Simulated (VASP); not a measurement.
# Li3Y5 (I4/mmm) in VASP: single point with PBEsol

Aim: the single point of Li3Y5 with PBEsol.

Everything below comes from runs of VASP 6.6.1. Logs are shortened: lines on timing, memory, paths and dates and some standing lists are left out, and cuts for length are marked.

## (1) The cell of the first run

The structure is tetragonal, space group I4/mmm (No. 139). Conventional cell: a = 6.777 Å, b = 6.777 Å, c = 9.584 Å, α = 90.00°, β = 90.00°, γ = 90.00°. Within 4.5 Å of Y (site symmetry 2/m) lie 6 Y at 3.39 Å and 6 Li at 3.39 Å. Y (site symmetry 4/mmm) has 8 Y at 3.39 Å and 4 Li at 3.39 Å within 4.5 Å. Within 4.5 Å of Li (site symmetry mmm) lie 10 Y at 3.39 Å and 2 Li at 3.39 Å. Within 4.5 Å of Li (site symmetry 4/mmm) lie 8 Y at 3.39 Å and 4 Li at 3.39 Å.

## (2) Single point, PBEsol

File INCAR:

```
PREC = Accurate
ENCUT = 750
EDIFF = 1E-6
ISMEAR = -1
SIGMA = 0.1
LREAL = F
LASPH = T
NELM = 120
ALGO = Normal
ISIF = 2
LWAVE = F
LCHARG = F
GGA = PS
NBANDS = 42
GGA_COMPAT = F
```

File KPOINTS:

```
Automatic mesh
0
Gamma
  4 4 4
```

File POSCAR:

```
Li3Y5
1.0
    0.0000000000      4.7919528371      4.7919528371
    4.7919528371      0.0000000000      4.7919528371
    4.7919528371      4.7919528371      0.0000000000
Y Li
5 3
Direct
    0.0000000000      0.0000000000      0.0000000000
    0.0000000000      0.5000000000      0.0000000000
    0.0000000000      0.5000000000      0.5000000000
    0.5000000000      0.0000000000      0.0000000000
    0.5000000000      0.5000000000      0.5000000000
    0.0000000000      0.0000000000      0.5000000000
    0.5000000000      0.0000000000      0.5000000000
    0.5000000000      0.5000000000      0.0000000000
```

Potentials or basis: VASP PAW PBE potentials, release 64 (Y_sv, Li_sv).

The run is started by

```sh
cat potpaw_PBE.64/Y_sv/POTCAR potpaw_PBE.64/Li_sv/POTCAR > POTCAR
mpirun -np 1 vasp_std > vasp.out
```

OUTCAR:

```text
PREC = Accurate
   ENCUT = 750
   EDIFF = 1E-6
   ISMEAR = -1
   LREAL = F
   LASPH = T
   NELM = 120
   ISIF = 2
   GGA = PS

 ion  position               nearest neighbor table
   1  0.000  0.000  0.000-   2 3.39   4 3.39   6 3.39   3 3.39   6 3.39   7 3.39   2 3.39   3 3.39
                             8 3.39   4 3.39   7 3.39   8 3.39
   2  0.000  0.500  0.000-   1 3.39   3 3.39   8 3.39   3 3.39   5 3.39   6 3.39   1 3.39   4 3.39
                             6 3.39   4 3.39   5 3.39   8 3.39
   3  0.000  0.500  0.500-   2 3.39   5 3.39   6 3.39   1 3.39   2 3.39   8 3.39   1 3.39   6 3.39
                             7 3.39   5 3.39   7 3.39   8 3.39
   4  0.500  0.000  0.000-   1 3.39   7 3.39   8 3.39   5 3.39   6 3.39   7 3.39   2 3.39   5 3.39
                             8 3.39   1 3.39   2 3.39   6 3.39
   5  0.500  0.500  0.500-   3 3.39   7 3.39   8 3.39   2 3.39   4 3.39   8 3.39   4 3.39   6 3.39
                             7 3.39   2 3.39   3 3.39   6 3.39
   6  0.000  0.000  0.500-   1 3.39   3 3.39   1 3.39   2 3.39   4 3.39   2 3.39   3 3.39   5 3.39
                             4 3.39   5 3.39
   7  0.500  0.000  0.500-   4 3.39   5 3.39   1 3.39   4 3.39   3 3.39   5 3.39   1 3.39   3 3.39

   8  0.500  0.500  0.000-   2 3.39   4 3.39   5 3.39   3 3.39   5 3.39   1 3.39   4 3.39   1 3.39
                             2 3.39   3 3.39

  LATTYP: Found a face centered cubic cell.
 ALAT       =     9.5839056742

  Lattice vectors:

 A1 = (   0.0000000000,   4.7919528371,   4.7919528371)
 A2 = (   4.7919528371,   0.0000000000,   4.7919528371)
 A3 = (   4.7919528371,   4.7919528371,   0.0000000000)

Analysis of symmetry for initial positions (statically):
=====================================================================
 Subroutine PRICEL returns:
 Original cell was already a primitive cell.

 Routine SETGRP: Setting up the symmetry group for a
 face centered cubic supercell.

 Subroutine GETGRP returns: Found 16 space group operations
 (whereof  4 operations were pure point group operations)
 out of a pool of 48 trial point group operations.

The static configuration has the point symmetry C_2h.
 The point group associated with its full space group is D_4h.

Analysis of symmetry for dynamics (positions and initial velocities):
=====================================================================
 Subroutine PRICEL returns:
 Original cell was already a primitive cell.

 Routine SETGRP: Setting up the symmetry group for a
 face centered cubic supercell.

 Subroutine GETGRP returns: Found 16 space group operations
 (whereof  4 operations were pure point group operations)
 out of a pool of 48 trial point group operations.

The dynamic configuration has the point symmetry C_2h.
 The point group associated with its full space group is D_4h.

 Subroutine INISYM returns: Found 16 space group operations
 (whereof  4 operations are pure point group operations),
 and found     1 'primitive' translations

----------------------------------------------------------------------------------------

                                     Primitive cell

  volume of cell :     220.0734

  direct lattice vectors                    reciprocal lattice vectors
     0.000000000  4.791952837  4.791952837    -0.104341595  0.104341595  0.104341595
     4.791952837  0.000000000  4.791952837     0.104341595 -0.104341595  0.104341595
     4.791952837  4.791952837  0.000000000     0.104341595  0.104341595 -0.104341595

  length of vectors
     6.776844692  6.776844692  6.776844692     0.180724943  0.180724943  0.180724943

  position of ions in fractional coordinates (direct lattice)
     0.000000000  0.000000000  0.000000000
     0.000000000  0.500000000  0.000000000
     0.000000000  0.500000000  0.500000000
     0.500000000  0.000000000  0.000000000
     0.500000000  0.500000000  0.500000000
     0.000000000  0.000000000  0.500000000
     0.500000000  0.000000000  0.500000000
     0.500000000  0.500000000  0.000000000

  ion indices of the primitive-cell ions
   primitive index   ion index
                 1           1
                 2           2
                 3           3
                 4           4
                 5           5
                 6           6
                 7           7
                 8           8

----------------------------------------------------------------------------------------

 KPOINTS: Automatic mesh

Automatic generation of k-mesh.
 Grid dimensions read from file:
 generate k-points for:    4    4    4

 Generating k-lattice:

  Cartesian coordinates                     Fractional coordinates (reciprocal lattice)
    -0.026085399  0.026085399  0.026085399     0.250000000  0.000000000  0.000000000
     0.026085399 -0.026085399  0.026085399     0.000000000  0.250000000  0.000000000
     0.026085399  0.026085399 -0.026085399     0.000000000  0.000000000  0.250000000

  Length of vectors
     0.045181236  0.045181236  0.045181236

  Shift w.r.t. Gamma in fractional coordinates (k-lattice)
     0.000000000  0.000000000  0.000000000

 Subroutine IBZKPT returns following result:
 ===========================================

 Found     13 irreducible k-points:

 Following reciprocal coordinates:
            Coordinates               Weight
  0.000000  0.000000  0.000000      1.000000
  0.250000  0.000000  0.000000      8.000000
  0.500000  0.000000  0.000000      4.000000
  0.250000  0.250000  0.000000      4.000000
  0.000000  0.250000  0.250000      2.000000
  0.500000  0.250000  0.000000     16.000000
  0.000000  0.500000  0.250000      8.000000
 -0.250000  0.250000  0.000000      8.000000
  0.000000 -0.250000  0.250000      4.000000
  0.500000  0.500000  0.000000      2.000000
  0.000000  0.500000  0.500000      1.000000
 -0.250000  0.500000  0.250000      4.000000
  0.500000  0.250000 -0.250000      2.000000
   k-points           NKPTS =     13   k-points in BZ     NKDIM =     13   number of bands    NBANDS=     42
   number of dos      NEDOS =    301   number of ions     NIONS =      8
   total plane-waves  NPLWV = 262144
   dimension x,y,z NGX =    64 NGY =   64 NGZ =   64
   dimension x,y,z NGXF=   128 NGYF=  128 NGZF=  128
   ions per type =               5   3
   NGX,Y,Z   is equivalent  to a cutoff of  15.70, 15.70, 15.70 a.u.
   NGXF,Y,Z  is equivalent  to a cutoff of  31.40, 31.40, 31.40 a.u.
 SYSTEM =  unknown system
   PREC   = accura    normal or accurate (medium, high low for compatibility)
   ISTART =      0    job   : 0-new  1-cont  2-samecut
   ICHARG =      2    charge: 1-file 2-atom 10-const
   ISPIN  =      1    spin polarized calculation?
   LNONCOLLINEAR =      F non collinear calculations
   LSORBIT =      F    spin-orbit coupling
   LASPH  =      T    aspherical Exc in radial PAW
   ENCUT  =  750.0 eV  55.12 Ry    7.42 a.u.  15.13 15.13 15.13*2*pi/ulx,y,z
   NELM   =    120;   NELMIN=  2; NELMDL= -5     # of ELM steps
   EDIFF  = 0.1E-05   stopping-criterion for ELM
   LREAL  =      F    real-space projection
   EDIFFG = 0.1E-04   stopping-criterion for IOM
   NSW    =      0    number of steps for IOM
   IBRION =     -1    ionic relax: 0-MD 1-quasi-New 2-CG
   NFREE  =      0    steps in history (QN), initial steepest desc. (CG)
   ISIF   =      2    stress and relaxation
   ISYM   =      2    0-nonsym 1-usesym 2-fastsym
   POTIM  = 0.5000    time-step for ionic-motion
   TEBEG  =    0.0;   TEEND  =   0.0 temperature during run
   PSTRESS=    0.0 pullay stress
   NELECT =      64.0000    total number of electrons
   NUPDOWN=      -1.0000    fix difference up-down
   EMIN   =  10.00;   EMAX   =-10.00  energy-range for DOS
   EFERMI =   0.00;   METHOD = LEGACY
   ISMEAR =    -1;   SIGMA  =   0.10  broadening in eV -4-tet -1-fermi 0-gaus
   EFERMI_NEDOS =   21; number of points for ismear=-14 and -15
   IALGO  =     38    algorithm
   IMIX   =      4    mixing-type and parameters
     AMIX     =   0.40;   BMIX     =  1.00
     AMIX_MAG =   1.60;   BMIX_MAG =  1.00
  volume/ion in A,a.u.               =      27.51       185.64
  Fermi-wavevector in a.u.,A,eV,Ry     =   1.084623  2.049641 16.006000  1.176408
  Thomas-Fermi vector in A             =   2.220718
   LORBIT       =      0    0 simple, 1 ext, 2 COOP (PROOUT), +10 PAW based schemes
   GGA     = PS    functional components
   LHFCALC =     F    Hartree Fock is set to
   AEXX    =    0.0000 exact exchange contribution
   IVDW    =     0    specifies the selected vdW correction
   LEPSILON=     F    determine dielectric tensor
   LRPA    =     F    only Hartree local field effects (RPA)
 non-spin polarized calculation
  energy-cutoff  :      750.00
  volume of cell :      220.07
 maximum number of plane-waves:     10284
 NGX is ok and might be reduce to    64
   NGX = 31   NGY = 31   NGZ = 31

 number of electron      64.0000004 magnetization

 Free energy of the ion-electron system (eV)
  ---------------------------------------------------
  ext. energy  EPLUGINS =         0.00000000
  ---------------------------------------------------
  free energy    TOTEN  =       -38.41539067 eV

  energy without entropy =      -37.98554611  energy(sigma->0) =      -38.20046839

 E-fermi :   2.3174     XC(G=0):  -8.9324

 val. band max:        2.3080129895   @ k =   0.0000   0.5000   0.5000
 cond. band min:       2.3437624538   @ k =   0.2500   0.0000   0.0000
 fundamental gap:      0.0357494643
 Fermi energy:         2.3174260571

 k-point     1 :       0.0000    0.0000    0.0000
  band No.  band energies     occupation
      1     -42.9834      2.00000
      2     -42.6318      2.00000
      3     -42.6317      2.00000
      4     -40.4356      2.00000
      5     -40.3871      2.00000
      6     -40.3871      2.00000
[... 34 lines left out ...]
     41       4.3751      0.00000
     42       4.5746      0.00000
[... 499 lines left out ...]
      2     -42.6317      2.00000
      3     -42.6317      2.00000
      4     -40.3905      2.00000
      5     -40.3878      2.00000
      6     -40.3877      2.00000
[... 34 lines left out ...]
     41       3.8913      0.00000
     42       4.0033      0.00000

------------------------ aborting loop because EDIFF is reached ----------------------------------------

  FORCE on cell =-STRESS in cart. coord.  units (eV):
  Direction    XX          YY          ZZ          XY          YZ          ZX
  --------------------------------------------------------------------------------------
  -------------------------------------------------------------------------------------
  Total       -1.3901637      0.4710032      0.4710032      0.0000000      0.0000000      0.0000000
  in kB      -10.1206618      3.4289946      3.4289946      0.0000000      0.0000000      0.0000000
  external PRESSURE =      -1.0875575 kB  Pullay stress =       0.0000000 kB

 VOLUME and BASIS-vectors are now :
 -----------------------------------------------------------------------------
  energy-cutoff  :      750.00
  volume of cell :      220.07
      direct lattice vectors                 reciprocal lattice vectors
     0.000000000  4.791952837  4.791952837    -0.104341595  0.104341595  0.104341595
     4.791952837  0.000000000  4.791952837     0.104341595 -0.104341595  0.104341595
     4.791952837  4.791952837  0.000000000     0.104341595  0.104341595 -0.104341595

 POSITION                                       TOTAL-FORCE (eV/Angst)
 -----------------------------------------------------------------------------------
      0.00000      0.00000      0.00000        -0.000000      0.000000     -0.000000
      2.39598      0.00000      2.39598        -0.000000      0.000000      0.000000
      4.79195      2.39598      2.39598        -0.000000     -0.000000      0.000000
      0.00000      2.39598      2.39598         0.000000      0.000000      0.000000
      4.79195      4.79195      4.79195         0.000000      0.000000      0.000000
      2.39598      2.39598      0.00000        -0.000000      0.000000     -0.000000
      2.39598      4.79195      2.39598         0.000000      0.000000      0.000000
      2.39598      2.39598      4.79195         0.000000      0.000000      0.000000
 -----------------------------------------------------------------------------------
    total drift:                                0.000000      0.000000      0.000000

  FREE ENERGIE OF THE ION-ELECTRON SYSTEM (eV)
  ---------------------------------------------------
  free  energy   TOTEN  =       -38.4153906682 eV

  energy  without entropy=      -37.9855461149  energy(sigma->0) =      -38.20046839
```

Run time: 3.6 min. Hardware: 1 thread of AMD EPYC 9R45 (Zen 5), shared host; peak memory 0.63 GiB.

Results:

```
Free energy            : -38.4154 eV
Pressure               : -0.1 GPa
Band gap on the k mesh : zero (bands 32 and 33 overlap by 0.22 eV)
```

Caveat: the PAW data sets were made with another functional, which shifts forces and pressure a little.

The gap in the log of VASP goes by the Fermi energy; the results here count the filled bands.